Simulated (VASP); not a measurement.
Computed with optB88-vdW, VASP's PBE PAW potentials (set 64) (plane waves; VASP 6.6.1).

VASP input:

### KPOINTS
```
Automatic
0
G
6 6 6
```

POSCAR:
```
Na2S
6.4567570
  0.0000000000   0.4999999797   0.4999999797
  0.4999999797   0.0000000000   0.4999999797
  0.4999999797   0.4999999797   0.0000000000
Na S
2 1
Direct
  0.2500000000   0.2500000000   0.2500000000
  0.7500000000   0.7500000000   0.7500000000
  0.0000000000   0.0000000000   0.0000000000
```

**INCAR**
```
SYSTEM = Na2S
PREC = Accurate
ENCUT = 520
EDIFF = 1E-7
NELM = 100
ALGO = Normal
LREAL = .FALSE.
LASPH = .TRUE.
ISMEAR = 0
SIGMA = 0.05
GGA = BO
PARAM1 = 0.1833333333
PARAM2 = 0.22
LUSE_VDW = .TRUE.
AGGAC = 0.0
LWAVE = .FALSE.
LCHARG = .FALSE.
ISIF = 2
```

POTCAR, in this order: Na_pv S (PBE.64 set). Program: vasp_std.

What VASP printed:

**OSZICAR**
```
       N       E                     dE             d eps       ncg     rms          rms(c)
DAV:   1     0.150926083135E+03    0.15093E+03   -0.10557E+04   448   0.147E+03
DAV:   2     0.553310542534E+01   -0.14539E+03   -0.14378E+03   496   0.365E+02
DAV:   3    -0.505218430896E+01   -0.10585E+02   -0.10548E+02   526   0.983E+01
DAV:   4    -0.522192686662E+01   -0.16974E+00   -0.16964E+00   568   0.138E+01
DAV:   5    -0.522553703409E+01   -0.36102E-02   -0.36101E-02   552   0.196E+00    0.362E+00
DAV:   6    -0.435426496310E+01    0.87127E+00   -0.19937E+00   500   0.687E+00    0.292E+00
DAV:   7    -0.429841003402E+01    0.55855E-01   -0.24842E-01   496   0.265E+00    0.203E+00
DAV:   8    -0.430218668516E+01   -0.37767E-02   -0.17204E-02   472   0.142E+00    0.573E-01
DAV:   9    -0.430201278089E+01    0.17390E-03   -0.44614E-04   598   0.185E-01    0.421E-01
DAV:  10    -0.430288360664E+01   -0.87083E-03   -0.28365E-03   448   0.429E-01    0.184E-01
DAV:  11    -0.430282852209E+01    0.55085E-04   -0.11602E-04   532   0.126E-01    0.797E-02
DAV:  12    -0.430282689409E+01    0.16280E-05   -0.28282E-05   456   0.663E-02    0.111E-02
DAV:  13    -0.430282704956E+01   -0.15548E-06   -0.21960E-06   472   0.148E-02    0.107E-02
DAV:  14    -0.430282684844E+01    0.20112E-06   -0.17589E-06   478   0.940E-03    0.414E-03
DAV:  15    -0.430282683667E+01    0.11774E-07   -0.86564E-08   374   0.262E-03
   1 F= -.43028268E+01 E0= -.43028268E+01  d E =-.495861E-11
```

File OUTCAR:
```
------------------------ aborting loop because EDIFF is reached ----------------------------------------
  FORCE on cell =-STRESS in cart. coord.  units (eV):
  Direction    XX          YY          ZZ          XY          YZ          ZX
  --------------------------------------------------------------------------------------
  Total        0.3510068      0.3510068      0.3510068     -0.0000000      0.0000000      0.0000000
  in kB        8.3568533      8.3568533      8.3568533     -0.0000000      0.0000000      0.0000000
  external PRESSURE =       8.3568533 kB  Pullay stress =       0.0000000 kB
  volume of cell :       67.30
      direct lattice vectors                 reciprocal lattice vectors
     0.000000000  3.228378369  3.228378369    -0.154876518  0.154876518  0.154876518
     3.228378369  0.000000000  3.228378369     0.154876518 -0.154876518  0.154876518
     3.228378369  3.228378369  0.000000000     0.154876518  0.154876518 -0.154876518
 POSITION                                       TOTAL-FORCE (eV/Angst)
 -----------------------------------------------------------------------------------
      1.61419      1.61419      1.61419        -0.000000     -0.000000     -0.000000
      4.84257      4.84257      4.84257         0.000000      0.000000      0.000000
      0.00000      0.00000      0.00000         0.000000      0.000000      0.000000
 -----------------------------------------------------------------------------------
    total drift:                                0.000000      0.000000      0.000000
  FREE ENERGIE OF THE ION-ELECTRON SYSTEM (eV)
  ---------------------------------------------------
  free  energy   TOTEN  =        -4.3028268367 eV

  energy  without entropy=       -4.3028268367  energy(sigma->0) =       -4.30282684
```
(Selected blocks of OUTCAR.)

### OUTCAR
```
 val. band max:        0.2310113462   @ k =   0.0000   0.0000   0.0000

 cond. band min:       2.8271909438   @ k =   0.0000   0.0000   0.0000


 Fermi energy:         0.4443011615

 k-point     1 :       0.0000    0.0000    0.0000
  band No.  band energies     occupation
      1     -22.1896      2.00000
      2     -22.1896      2.00000
      3     -22.1896      2.00000
      4     -22.1306      2.00000
      5     -22.1306      2.00000
      6     -22.1306      2.00000
      7      -9.9612      2.00000
      8       0.2310      2.00000
      9       0.2310      2.00000
     10       0.2310      2.00000
     11       2.8272      0.00000
     12       8.1261      0.00000
     13       8.1261      0.00000
     14       8.1261      0.00000

 k-point     2 :       0.1667    0.0000    0.0000
  band No.  band energies     occupation
      1     -22.1871      2.00000
      2     -22.1859      2.00000
      3     -22.1859      2.00000
      4     -22.1367      2.00000
      5     -22.1348      2.00000
      6     -22.1348      2.00000
      7      -9.8960      2.00000
      8      -0.3717      2.00000
      9       0.1965      2.00000
     10       0.1965      2.00000
     11       3.6079      0.00000
     12       7.7576      0.00000
     13       8.2109      0.00000
     14       8.2109      0.00000

 k-point     3 :       0.3333    0.0000    0.0000
  band No.  band energies     occupation
      1     -22.1798      2.00000
      2     -22.1756      2.00000
      3     -22.1756      2.00000
      4     -22.1511      2.00000
      5     -22.1461      2.00000
      6     -22.1461      2.00000
      7      -9.7606      2.00000
      8      -1.1638      2.00000
      9       0.1307      2.00000
     10       0.1307      2.00000
     11       4.7216      0.00000
     12       7.1454      0.00000
     13       7.7123      0.00000
     14       7.7123      0.00000

 k-point     4 :       0.5000    0.0000    0.0000
  band No.  band energies     occupation
...
```

The compound is Na2S in the antifluorite structure. This cell is one point of a volume scan, at 0.97 of the reference volume.
